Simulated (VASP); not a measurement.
All values below come from LDA (Ceperley-Alder, Perdew-Zunger), VASP's LDA PAW potentials (set 64) (plane waves; VASP).

VASP input:

### INCAR
```
ISMEAR  =  -1   # Fermi-Dirac
SIGMA  =  0.1   # width (eV)
LMAXMIX  =  6   # l cut-off of mixed one-centre charges
NELM  =  100   # most electronic steps
SYSTEM  =  NbIr
PREC  =  Accurate
ALGO  =  Normal
LCHARG  =  .FALSE.
LASPH  =  .TRUE.
ENCUT  =  300
LREAL  =  .FALSE.   # projection in real space or not
ISIF  =  2   # forces and stress, cell fixed
EDIFF  =  1E-6
LWAVE  =  .FALSE.
```

### POSCAR
```
NbIr
2.878230
  1.0000000000   0.0000000000   0.0000000000
  0.0000000000   1.0000000000   0.0000000000
  0.0000000000   0.0000000000   1.3460182126
Nb Ir
1 1
direct
  0.5000000000   0.5000000000   0.5000000000
  0.0000000000   0.0000000000   0.0000000000
```

File KPOINTS:
```
Automatic mesh
0
Gamma
4 4 3
0 0 0
```

POTCAR, in this order: Nb_sv Ir (LDA.64 set). Program: vasp_std.

Output

### OSZICAR
```
       N       E                     dE             d eps       ncg     rms          rms(c)
DAV:   1     0.143749422554E+03    0.14375E+03   -0.89717E+03   400   0.100E+03
DAV:   2    -0.126268464661E+02   -0.15638E+03   -0.15231E+03   409   0.399E+02
DAV:   3    -0.236907527357E+02   -0.11064E+02   -0.10897E+02   685   0.825E+01
DAV:   4    -0.239494655810E+02   -0.25871E+00   -0.25837E+00   423   0.112E+01
DAV:   5    -0.239659849287E+02   -0.16519E-01   -0.16513E-01   660   0.281E+00    0.131E+01
DAV:   6    -0.229067746155E+02    0.10592E+01   -0.22841E+00   452   0.171E+01    0.394E+00
DAV:   7    -0.227852001014E+02    0.12157E+00   -0.14249E+00   611   0.105E+01    0.256E+00
DAV:   8    -0.226923522268E+02    0.92848E-01   -0.36425E-01   523   0.565E+00    0.983E-01
DAV:   9    -0.226874300802E+02    0.49221E-02   -0.14630E-02   520   0.123E+00    0.300E-01
DAV:  10    -0.226867465896E+02    0.68349E-03   -0.12766E-03   509   0.353E-01    0.251E-02
DAV:  11    -0.226867451302E+02    0.14594E-05   -0.72215E-05   558   0.638E-02    0.128E-02
DAV:  12    -0.226867444746E+02    0.65558E-06   -0.70939E-06   480   0.326E-02
   1 F= -.22686744E+02 E0= -.22664620E+02  d E =-.442485E-01
```

OUTCAR:
```
------------------------ aborting loop because EDIFF is reached ----------------------------------------
  FORCE on cell =-STRESS in cart. coord.  units (eV):
  Direction    XX          YY          ZZ          XY          YZ          ZX
  --------------------------------------------------------------------------------------
  Total       -3.2802202     -3.2802202     -1.5262043      0.0000000      0.0000000      0.0000000
  in kB     -163.7518282   -163.7518282    -76.1896247      0.0000000      0.0000000      0.0000000
  external PRESSURE =    -134.5644270 kB  Pullay stress =       0.0000000 kB
  volume of cell :       32.09
      direct lattice vectors                 reciprocal lattice vectors
     2.878230000  0.000000000  0.000000000     0.347435750  0.000000000  0.000000000
     0.000000000  2.878230000  0.000000000     0.000000000  0.347435750  0.000000000
     0.000000000  0.000000000  3.874150000     0.000000000  0.000000000  0.258121136
  FREE ENERGIE OF THE ION-ELECTRON SYSTEM (eV)
  ---------------------------------------------------
  free  energy   TOTEN  =       -22.6867444746 eV

  energy  without entropy=      -22.6424960175  energy(sigma->0) =      -22.66462025
```
(Selected blocks of OUTCAR.)

At this cut-off the stress carries a Pulay error, which pulls relaxed volumes low.

The structure comes from a computed database's NbIr entry (P4/mmm); how it stands against other phases isn't given here. The cell was not relaxed at this level. The k-mesh is coarse (spacing up to 0.55 per Å, 2π included), so the numbers may not be converged in it. The run is one of a series of settings (KPOINTS 4×4×3 Γ-centred mesh against the base run), some of them coarse on purpose.
